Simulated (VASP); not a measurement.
# MgSe (I-4m2) in VASP: notebook

Runs on MgSe. Level: PBE. Tasks: single point.

All numbers are computed with VASP 6.6.1; they aren't measurements. Logs are shortened: lines on timing, memory, paths and dates and some standing lists are left out, and cuts for length are marked.

## Step 1: The cell of the first run

The structure is tetragonal, space group I-4m2 (No. 119). Conventional cell: a = 4.221 Å, b = 4.221 Å, c = 6.021 Å, α = 90.00°, β = 90.00°, γ = 90.00°. Within 3.4 Å of Mg (site symmetry -4m2) lie 4 Se at 2.59 Å. Se (site symmetry -4m2) has 4 Mg at 2.59 Å within 3.4 Å.

## Step 2: Single point, PBE

Input file INCAR:

```
PREC     = Accurate       # precision mode
ENCUT    = 520            # plane-wave cutoff, eV
EDIFF    = 1E-6           # SCF threshold, eV
ISMEAR   = 0              # smearing method
SIGMA    = 0.01           # smearing width, eV
LREAL    = F              # projectors in reciprocal space
LASPH    = T              # aspherical terms in the spheres
NELM     = 80             # most SCF steps
ALGO     = Normal         # electronic algorithm
ISIF     = 2              # what is computed and relaxed
LWAVE    = F              # write WAVECAR
LCHARG   = F              # write CHGCAR
GGA      = PE             # functional
NBANDS   = 16             # bands
```

Input file KPOINTS:

```
Automatic mesh
0
Gamma
  6 6 4
```

Input file POSCAR:

```
MgSe
1.0
    4.2210000000      0.0000000000      0.0000000000
    0.0000000000      4.2210000000      0.0000000000
    0.0000000000      0.0000000000      6.0214231873
Mg Se
2 2
Direct
    0.0000000000      0.0000000000      0.0000000000
    0.5000000000      0.5000000000      0.5000000000
    0.5000000000      0.0000000000      0.2500000000
    0.0000000000      0.5000000000      0.7500000000
```

Potentials or basis: VASP PAW PBE potentials, release 64 (Mg, Se).

The run is started by

```sh
$ cat potpaw_PBE.64/Mg/POTCAR potpaw_PBE.64/Se/POTCAR > POTCAR
$ mpirun -np 1 vasp_std > vasp.out
```

OUTCAR:

```text
PREC = Accurate
   ENCUT = 520
   EDIFF = 1E-6
   ISMEAR = 0
   LREAL = F
   LASPH = T
   NELM = 80
   ISIF = 2
   GGA = PE

 ion  position               nearest neighbor table
   1  0.000  0.000  0.000-   3 2.59   4 2.59   4 2.59   3 2.59
   2  0.500  0.500  0.500-   3 2.59   4 2.59   3 2.59   4 2.59
   3  0.500  0.000  0.250-   1 2.59   2 2.59   2 2.59   1 2.59
   4  0.000  0.500  0.750-   1 2.59   2 2.59   1 2.59   2 2.59

  LATTYP: Found a simple tetragonal cell.
 ALAT       =     4.2210000000
 C/A-ratio  =     1.4265394900

  Lattice vectors:

 A1 = (   4.2210000000,   0.0000000000,   0.0000000000)
 A2 = (   0.0000000000,   4.2210000000,   0.0000000000)
 A3 = (   0.0000000000,   0.0000000000,   6.0214231873)

Analysis of symmetry for initial positions (statically):
=====================================================================
 Subroutine PRICEL returns following result:

  LATTYP: Found a body centered tetragonal cell.
 ALAT       =     4.2210000000
 C/A-ratio  =     1.4265394900

  Lattice vectors:

 A1 = (   2.1105000000,  -2.1105000000,  -3.0107115937)
 A2 = (  -2.1105000000,   2.1105000000,  -3.0107115936)
 A3 = (   2.1105000000,   2.1105000000,   3.0107115936)

   2 primitive cells build up your supercell.

 Routine SETGRP: Setting up the symmetry group for a
 simple tetragonal supercell.

 Subroutine GETGRP returns: Found  8 space group operations
 (whereof  8 operations were pure point group operations)
 out of a pool of 16 trial point group operations.

The static configuration has the point symmetry D_2d.

Analysis of symmetry for dynamics (positions and initial velocities):
=====================================================================
 Subroutine PRICEL returns following result:

  LATTYP: Found a body centered tetragonal cell.
 ALAT       =     4.2210000000
 C/A-ratio  =     1.4265394900

  Lattice vectors:

 A1 = (   2.1105000000,  -2.1105000000,  -3.0107115937)
 A2 = (  -2.1105000000,   2.1105000000,  -3.0107115936)
 A3 = (   2.1105000000,   2.1105000000,   3.0107115936)

   2 primitive cells build up your supercell.

 Routine SETGRP: Setting up the symmetry group for a
 simple tetragonal supercell.

 Subroutine GETGRP returns: Found  8 space group operations
 (whereof  8 operations were pure point group operations)
 out of a pool of 16 trial point group operations.

The dynamic configuration has the point symmetry D_2d.

 Subroutine INISYM returns: Found  8 space group operations
 (whereof  8 operations are pure point group operations),
 and found     2 'primitive' translations

----------------------------------------------------------------------------------------

                                     Primitive cell

  volume of cell :      53.6414

  direct lattice vectors                    reciprocal lattice vectors
     2.110500000 -2.110500000 -3.010711594     0.236910685  0.000000000 -0.166073695
    -2.110500000  2.110500000 -3.010711594     0.000000000  0.236910685 -0.166073695
     2.110500000  2.110500000  3.010711594     0.236910685  0.236910685  0.000000000

  length of vectors
     4.239434491  4.239434491  4.239434491     0.289321871  0.289321871  0.335042303

  position of ions in fractional coordinates (direct lattice)
     0.000000000  0.000000000  0.000000000
     0.250000000  0.750000000  0.500000000

  ion indices of the primitive-cell ions
   primitive index   ion index
                 1           1
                 2           3

----------------------------------------------------------------------------------------

 KPOINTS: Automatic mesh

Automatic generation of k-mesh.
 Grid dimensions read from file:
 generate k-points for:    6    6    4

 Generating k-lattice:

  Cartesian coordinates                     Fractional coordinates (reciprocal lattice)
     0.039485114  0.000000000  0.000000000     0.166666667  0.000000000  0.000000000
     0.000000000  0.039485114  0.000000000     0.000000000  0.166666667  0.000000000
     0.000000000  0.000000000  0.041518424     0.000000000  0.000000000  0.250000000

  Length of vectors
     0.039485114  0.039485114  0.041518424

  Shift w.r.t. Gamma in fractional coordinates (k-lattice)
     0.000000000  0.000000000  0.000000000

 Subroutine IBZKPT returns following result:
 ===========================================

 Found     30 irreducible k-points:

 Following reciprocal coordinates:
            Coordinates               Weight
  0.000000  0.000000  0.000000      1.000000
  0.166667  0.000000  0.000000      4.000000
  0.333333  0.000000  0.000000      4.000000
  0.500000  0.000000  0.000000      2.000000
  0.166667  0.166667  0.000000      4.000000
  0.333333  0.166667  0.000000      8.000000
[... 16 lines left out ...]
  0.333333  0.000000  0.500000      4.000000
  0.500000  0.000000  0.500000      2.000000
 [... further k-points ...]
   k-points           NKPTS =     30   k-points in BZ     NKDIM =     30   number of bands    NBANDS=     16
   number of dos      NEDOS =    301   number of ions     NIONS =      4
   total plane-waves  NPLWV =  49152
   dimension x,y,z NGX =    32 NGY =   32 NGZ =   48
   dimension x,y,z NGXF=    64 NGYF=   64 NGZF=   96
   ions per type =               2   2
   NGX,Y,Z   is equivalent  to a cutoff of  12.60, 12.60, 13.25 a.u.
   NGXF,Y,Z  is equivalent  to a cutoff of  25.21, 25.21, 26.50 a.u.
 SYSTEM =  unknown system
   PREC   = accura    normal or accurate (medium, high low for compatibility)
   ISTART =      0    job   : 0-new  1-cont  2-samecut
   ICHARG =      2    charge: 1-file 2-atom 10-const
   ISPIN  =      1    spin polarized calculation?
   LNONCOLLINEAR =      F non collinear calculations
   LSORBIT =      F    spin-orbit coupling
   LASPH  =      T    aspherical Exc in radial PAW
   ENCUT  =  520.0 eV  38.22 Ry    6.18 a.u.   7.85  7.85 11.20*2*pi/ulx,y,z
   NELM   =     80;   NELMIN=  2; NELMDL= -5     # of ELM steps
   EDIFF  = 0.1E-05   stopping-criterion for ELM
   LREAL  =      F    real-space projection
   EDIFFG = 0.1E-04   stopping-criterion for IOM
   NSW    =      0    number of steps for IOM
   IBRION =     -1    ionic relax: 0-MD 1-quasi-New 2-CG
   NFREE  =      0    steps in history (QN), initial steepest desc. (CG)
   ISIF   =      2    stress and relaxation
   ISYM   =      2    0-nonsym 1-usesym 2-fastsym
   POTIM  = 0.5000    time-step for ionic-motion
   TEBEG  =    0.0;   TEEND  =   0.0 temperature during run
   PSTRESS=    0.0 pullay stress
   NELECT =      16.0000    total number of electrons
   NUPDOWN=      -1.0000    fix difference up-down
   EMIN   =  10.00;   EMAX   =-10.00  energy-range for DOS
   EFERMI =   0.00;   METHOD = LEGACY
   ISMEAR =     0;   SIGMA  =   0.01  broadening in eV -4-tet -1-fermi 0-gaus
   EFERMI_NEDOS =   21; number of points for ismear=-14 and -15
   IALGO  =     38    algorithm
   IMIX   =      4    mixing-type and parameters
     AMIX     =   0.40;   BMIX     =  1.00
     AMIX_MAG =   1.60;   BMIX_MAG =  1.00
  volume/ion in A,a.u.               =      26.82       180.99
  Fermi-wavevector in a.u.,A,eV,Ry     =   0.868170  1.640604 10.254976  0.753719
  Thomas-Fermi vector in A             =   1.986810
   LORBIT       =      0    0 simple, 1 ext, 2 COOP (PROOUT), +10 PAW based schemes
   GGA     = PE    functional components
   LHFCALC =     F    Hartree Fock is set to
   AEXX    =    0.0000 exact exchange contribution
   IVDW    =     0    specifies the selected vdW correction
   LEPSILON=     F    determine dielectric tensor
   LRPA    =     F    only Hartree local field effects (RPA)
 non-spin polarized calculation
 Gauss-broadening in eV      SIGMA  =   0.01
  energy-cutoff  :      520.00
  volume of cell :      107.28
 maximum number of plane-waves:      2924
 NGX is ok and might be reduce to    32
   NGX = 15   NGY = 15   NGZ = 23

 number of electron      15.9999998 magnetization

 Free energy of the ion-electron system (eV)
  ---------------------------------------------------
  ext. energy  EPLUGINS =         0.00000000
  ---------------------------------------------------
  free energy    TOTEN  =       -15.03867095 eV

  energy without entropy =      -15.03867095  energy(sigma->0) =      -15.03867095

 E-fermi :   0.6540     XC(G=0):  -8.1070

 val. band max:        0.5615223830   @ k =   0.0000   0.0000   0.0000
 cond. band min:       3.1069761571   @ k =   0.0000   0.0000   0.0000
 fundamental gap:      2.5454537741
 Fermi energy:         0.6540103457

 k-point     1 :       0.0000    0.0000    0.0000
  band No.  band energies     occupation
      1     -10.9856      2.00000
      2     -10.2896      2.00000
      3      -2.3479      2.00000
      4      -0.4992      2.00000
      5      -0.4992      2.00000
      6       0.5375      2.00000
[... 8 lines left out ...]
     15      10.7180      0.00000
     16      10.8623      0.00000

 k-point     2 :       0.1667    0.0000    0.0000
  band No.  band energies     occupation
      1     -10.9029      2.00000
      2     -10.2888      2.00000
      3      -2.2016      2.00000
      4      -0.9818      2.00000
      5      -0.3969      2.00000
      6      -0.2561      2.00000
[... 8 lines left out ...]
     15       9.9108      0.00000
     16      10.1598      0.00000

 k-point     3 :       0.3333    0.0000    0.0000
  band No.  band energies     occupation
      1     -10.6943      2.00000
      2     -10.3255      2.00000
      3      -1.9668      2.00000
      4      -1.4341      2.00000
      5      -1.3528      2.00000
      6      -0.1864      2.00000
[... 8 lines left out ...]
     15       8.8022      0.00000
     16       9.2374      0.00000

 k-point     4 :       0.5000    0.0000    0.0000
  band No.  band energies     occupation
      1     -10.4656      2.00000
      2     -10.4656      2.00000
      3      -1.9427      2.00000
      4      -1.9427      2.00000
      5      -0.9023      2.00000
      6      -0.9023      2.00000
[... 8 lines left out ...]
     15       8.4916      0.00000
     16       8.4916      0.00000
[... 324 lines left out ...]
 k-point    22 :       0.1667    0.0000    0.5000
  band No.  band energies     occupation
      1     -10.6108      2.00000
      2     -10.6108      2.00000
      3      -1.6412      2.00000
      4      -1.6412      2.00000
      5      -0.0638      2.00000
      6      -0.0638      2.00000
[... 8 lines left out ...]
     15       8.6721      0.00000
     16       8.6721      0.00000

 k-point    23 :       0.3333    0.0000    0.5000
  band No.  band energies     occupation
      1     -10.5087      2.00000
      2     -10.5087      2.00000
      3      -2.2833      2.00000
      4      -2.2833      2.00000
      5       0.0635      2.00000
      6       0.0635      2.00000
[... 8 lines left out ...]
     15       8.4930      0.00000
     16       8.4930      0.00000

 k-point    24 :       0.5000    0.0000    0.5000
  band No.  band energies     occupation
      1     -10.4551      2.00000
      2     -10.4551      2.00000
      3      -2.5793      2.00000
      4      -2.5793      2.00000
      5       0.1737      2.00000
      6       0.1737      2.00000
[... 8 lines left out ...]
     15       8.6560      0.00000
     16       8.6560      0.00000

 [... further k-points ...]
[... 5 lines left out ...]
  --------------------------------------------------------------------------------------
  -------------------------------------------------------------------------------------
  Total        0.1406790      0.1406790      0.0230977      0.0000000      0.0000000      0.0000000
  in kB        2.1009223      2.1009223      0.3449441      0.0000000      0.0000000      0.0000000
  external PRESSURE =       1.5155962 kB  Pullay stress =       0.0000000 kB

 VOLUME and BASIS-vectors are now :
 -----------------------------------------------------------------------------
  energy-cutoff  :      520.00
  volume of cell :      107.28
      direct lattice vectors                 reciprocal lattice vectors
     4.221000000  0.000000000  0.000000000     0.236910685  0.000000000  0.000000000
     0.000000000  4.221000000  0.000000000     0.000000000  0.236910685  0.000000000
     0.000000000  0.000000000  6.021423187     0.000000000  0.000000000  0.166073695

 POSITION                                       TOTAL-FORCE (eV/Angst)
 -----------------------------------------------------------------------------------
      0.00000      0.00000      0.00000        -0.000000     -0.000000      0.000000
      2.11050      2.11050      3.01071        -0.000000      0.000000     -0.000000
      2.11050      0.00000      1.50536         0.000000      0.000000      0.000000
      0.00000      2.11050      4.51607         0.000000      0.000000      0.000000
 -----------------------------------------------------------------------------------
    total drift:                                0.000000      0.000000     -0.000000

  FREE ENERGIE OF THE ION-ELECTRON SYSTEM (eV)
  ---------------------------------------------------
  free  energy   TOTEN  =       -15.0386709487 eV

  energy  without entropy=      -15.0386709487  energy(sigma->0) =      -15.03867095
```

It took 61 s on 1 thread of Intel Xeon Platinum 8488C (Sapphire Rapids), shared host; peak memory 0.23 GiB.

Results:

```yaml
Free_energy: -15.0387 eV
Pressure: 0.2 GPa
Band_gap_on_the_k_mesh: 2.55 eV
```

Levels at points of the mesh, in eV from the valence-band top:
```tsv
k point	band 5	band 6	band 7	band 8	band 9	band 10	band 11	band 12
(0.00, 0.00, 0.00)	-1.06	-0.02	0.00	0.00	2.55	3.46	4.90	7.05
(0.50, 0.00, 0.00)	-1.46	-1.46	-0.36	-0.36	5.48	5.48	6.30	6.30
(0.50, 0.50, 0.00)	-1.10	-1.10	-1.10	-1.10	3.44	3.44	4.83	4.83
(0.00, 0.00, 0.50)	-0.59	-0.59	-0.59	-0.59	4.53	4.53	5.61	5.61
(0.50, 0.00, 0.50)	-0.39	-0.39	-0.34	-0.34	4.15	4.15	6.86	6.86
(0.50, 0.50, 0.50)	-1.83	-1.83	-1.36	-1.36	5.15	5.15	6.96	6.96
```

PBE gaps usually lie below the measured ones, often by a third to a half.

## Step 3: Single point, PBE

Input file INCAR:

```
PREC = Accurate
ENCUT = 520
EDIFF = 1E-6
ISMEAR = 0
SIGMA = 0.01
LREAL = False
LASPH = True
NELM = 80
ALGO = Normal
ISIF = 2
LWAVE = False
LCHARG = False
GGA = PE
NBANDS = 16
```

KPOINTS is that of step 2.

Edit POSCAR of step 2 so:

```diff
@@ -4,3 +4,3 @@
     0.0000000000      4.2210000000      0.0000000000
-    0.0000000000      0.0000000000      6.0214231873
+    0.0000000000      0.0000000000      6.0276311799
 Mg Se
```

Potentials or basis: VASP PAW PBE potentials, release 64 (Mg, Se).

The run is started by

```sh
$ cat potpaw_PBE.64/Mg/POTCAR potpaw_PBE.64/Se/POTCAR > POTCAR
$ mpirun -np 1 vasp_std > vasp.out
```

It took 58 s on 1 thread of Intel Xeon Platinum 8488C (Sapphire Rapids), shared host; peak memory 0.22 GiB.

It converged, with:

```
Free energy            : -15.0387 eV
Pressure               : 0.1 GPa
Band gap on the k mesh : 2.54 eV
```

Stress tensor (GPa, compression positive):
```
 0.17  0.00  0.00
 0.00  0.17  0.00
 0.00  0.00 -0.03
```

Levels at points of the mesh, in eV from the valence-band top:
```csv
k point,band 6,band 7,band 8,band 9,band 10,band 11
"(0.00, 0.00, 0.00)",-0.03,0.00,0.00,2.54,3.46,4.90
"(0.50, 0.00, 0.00)",-1.46,-0.36,-0.36,5.48,5.48,6.29
"(0.50, 0.50, 0.00)",-1.10,-1.10,-1.10,3.44,3.44,4.83
"(0.00, 0.00, 0.50)",-0.59,-0.59,-0.59,4.53,4.53,5.61
"(0.50, 0.00, 0.50)",-0.39,-0.34,-0.34,4.14,4.14,6.85
"(0.50, 0.50, 0.50)",-1.83,-1.36,-1.36,5.15,5.15,6.95
```

Expect the measured gap to be larger: semilocal functionals such as PBE lack the derivative discontinuity.
